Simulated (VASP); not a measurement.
All values below come from r2SCAN meta-GGA, VASP's PBE PAW potentials (set 64) (plane waves; VASP 6.6.1).

VASP ran on this input.

INCAR:
```
SYSTEM=Cs
PREC=Accurate; ENCUT=480; LREAL=.FALSE.
LASPH=.TRUE.
EDIFF=1E-7; NELM=100; ALGO=Normal
LMAXMIX=4; LMIXTAU=.TRUE.
ISMEAR=1; SIGMA=0.1
METAGGA=R2SCAN
IBRION=2; NSW=40; ISIF=3
EDIFFG=-0.01; PSTRESS=100
LWAVE=.FALSE.; LCHARG=.FALSE.
```

KPOINTS:
```
K-points
0
G
 8 8 8
```

**POSCAR**
```
Cs
1
   -2.0529506005     2.0529506005     2.0529506005
    2.0529506005    -2.0529506005     2.0529506005
    2.0529506005     2.0529506005    -2.0529506005
Cs
1
Direct
  0.0000000000   1.0000000000   1.0000000000
```

POTCAR, in this order: Cs_sv (PBE.64 set). Program: vasp_std.

What VASP printed:

### OSZICAR
```
       N       E                     dE             d eps       ncg     rms          rms(c)
DAV:   1     0.141495829286E+02    0.14150E+02   -0.41063E+03   464   0.894E+02
DAV:   2    -0.248953326694E+02   -0.39045E+02   -0.38883E+02   664   0.135E+02
DAV:   3    -0.260726849933E+02   -0.11774E+01   -0.11776E+01   560   0.280E+01
DAV:   4    -0.260754985493E+02   -0.28136E-02   -0.28134E-02   720   0.152E+00
DAV:   5    -0.260755012441E+02   -0.26948E-05   -0.26946E-05   600   0.342E-02    0.122E+00
DAV:   6    -0.235283864826E+02    0.25471E+01   -0.66425E-01   520   0.571E+00    0.588E-01
DAV:   7    -0.237141787738E+02   -0.18579E+00   -0.21643E-01   480   0.496E+00    0.224E-01
DAV:   8    -0.236462774824E+02    0.67901E-01   -0.15183E-01   528   0.326E+00    0.962E-02
DAV:   9    -0.236382325724E+02    0.80449E-02   -0.10919E-01   560   0.311E+00    0.784E-02
DAV:  10    -0.236378223894E+02    0.41018E-03   -0.20065E-03   584   0.449E-01    0.590E-02
DAV:  11    -0.236760533472E+02   -0.38231E-01   -0.43417E-02   544   0.206E+00    0.266E-02
DAV:  12    -0.236753845520E+02    0.66880E-03   -0.20915E-03   648   0.484E-01    0.238E-02
DAV:  13    -0.236764803685E+02   -0.10958E-02   -0.49629E-04   552   0.184E-01    0.993E-03
DAV:  14    -0.236765193556E+02   -0.38987E-04   -0.52517E-05   528   0.938E-02    0.578E-03
DAV:  15    -0.236766652638E+02   -0.14591E-03   -0.19655E-04   576   0.151E-01    0.253E-03
DAV:  16    -0.236766666017E+02   -0.13379E-05   -0.17548E-06   584   0.143E-02    0.140E-03
DAV:  17    -0.236766656805E+02    0.92119E-06   -0.11037E-06   584   0.111E-02    0.774E-04
DAV:  18    -0.236766665184E+02   -0.83788E-06   -0.79630E-07   488   0.134E-02    0.358E-04
DAV:  19    -0.236766668731E+02   -0.35464E-06   -0.24248E-07   608   0.506E-03    0.106E-04
DAV:  20    -0.236766666884E+02    0.18461E-06   -0.51728E-08   280   0.231E-03    0.458E-05
DAV:  21    -0.236766667282E+02   -0.39761E-07   -0.36583E-09   264   0.823E-04
   1 F= -.21516512E+02 E0= -.21515886E+02  d E =-.215165E+02
```

File OUTCAR:
```
------------------------ aborting loop because EDIFF is reached ----------------------------------------
  FORCE on cell =-STRESS in cart. coord.  units (eV):
  Direction    XX          YY          ZZ          XY          YZ          ZX
  --------------------------------------------------------------------------------------
  Total        2.1648696      2.1648696      2.1648696      0.0000000      0.0000000     -0.0000000
  in kB      100.2182567    100.2182567    100.2182567      0.0000000      0.0000000     -0.0000000
  external PRESSURE =       0.2182567 kB  Pullay stress =     100.0000000 kB
  volume of cell :       34.61
      direct lattice vectors                 reciprocal lattice vectors
    -2.052950601  2.052950601  2.052950601     0.000000000  0.243551891  0.243551891
     2.052950601 -2.052950601  2.052950601     0.243551891  0.000000000  0.243551891
     2.052950601  2.052950601 -2.052950601     0.243551891  0.243551891  0.000000000
 POSITION                                       TOTAL-FORCE (eV/Angst)
 -----------------------------------------------------------------------------------
      0.00000      0.00000      0.00000         0.000000     -0.000000     -0.000000
 -----------------------------------------------------------------------------------
    total drift:                               -0.000000     -0.000000      0.000000
  FREE ENERGIE OF THE ION-ELECTRON SYSTEM (eV)
  ---------------------------------------------------
  free  energy   TOTEN  =       -23.6766667282 eV

  energy  without entropy=      -23.6747897973  energy(sigma->0) =      -23.67604108
  enthalpy is  TOTEN    =       -21.5165117687 eV   P V=        2.1601549595

 reached required accuracy - stopping structural energy minimisation
```
(Selected blocks of OUTCAR.)

The compound is Cs in the bcc structure. It was relaxed first under an external pressure of 10 GPa. Real caesium has left the bcc structure well below this pressure, so the cell is a hypothetical one, kept bcc by its symmetry.
